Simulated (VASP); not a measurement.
A neutral Si vacancy in Si (diamond) against the size of the supercell and its k-mesh, ions relaxed at a fixed lattice constant. In the cells of up to 64 atoms the relaxed vacancy kept its full tetrahedral symmetry, so the Jahn–Teller distortion that pairs up its neighbours, and lowers the energy in large cells, is missing. The reservoir is the same cell's perfect crystal. Computed with PBE GGA, VASP's PBE PAW potentials (set 64) (plane waves; VASP).

Cells with an even electron count and no magnetic element ran without spin.

```json
[
 {"perfect cell and k-mesh": "8 atoms, 1×1×1", "host energy (eV/atom)": "-4.1711", "formation energy (eV)": "-4.30"},
 {"perfect cell and k-mesh": "8 atoms, 4×4×4", "host energy (eV/atom)": "-5.4224", "formation energy (eV)": "3.11"},
 {"perfect cell and k-mesh": "16 atoms, 1×1×1", "host energy (eV/atom)": "-4.1681", "formation energy (eV)": "-2.67"},
 {"perfect cell and k-mesh": "16 atoms, 3×3×3", "host energy (eV/atom)": "-5.4131", "formation energy (eV)": "2.98"},
 {"perfect cell and k-mesh": "54 atoms, 1×1×1", "host energy (eV/atom)": "-5.1218", "formation energy (eV)": "2.06"},
 {"perfect cell and k-mesh": "54 atoms, 2×2×2", "host energy (eV/atom)": "-5.4139", "formation energy (eV)": "3.11"},
 {"perfect cell and k-mesh": "64 atoms, 1×1×1", "host energy (eV/atom)": "-5.3206", "formation energy (eV)": "3.13"},
 {"perfect cell and k-mesh": "64 atoms, 2×2×2", "host energy (eV/atom)": "-5.4226", "formation energy (eV)": "3.52"},
 {"perfect cell and k-mesh": "128 atoms, 1×1×1", "host energy (eV/atom)": "-5.3333", "formation energy (eV)": "3.35"},
 {"perfect cell and k-mesh": "128 atoms, 2×2×2", "host energy (eV/atom)": "-5.4238", "formation energy (eV)": "3.50"},
 {"perfect cell and k-mesh": "250 atoms, 1×1×1", "host energy (eV/atom)": "-5.3935", "formation energy (eV)": "3.66"}
]
```

The values span 7.96 eV; the negative ones are artefacts of sampling a small cell at one k-point. The largest cell with a k-mesh is the best converged of these in size and k-mesh together.

Runs of the series that failed, ran out of time, didn't relax or are held back are left out.

The cell is a supercell, built from Si (diamond).
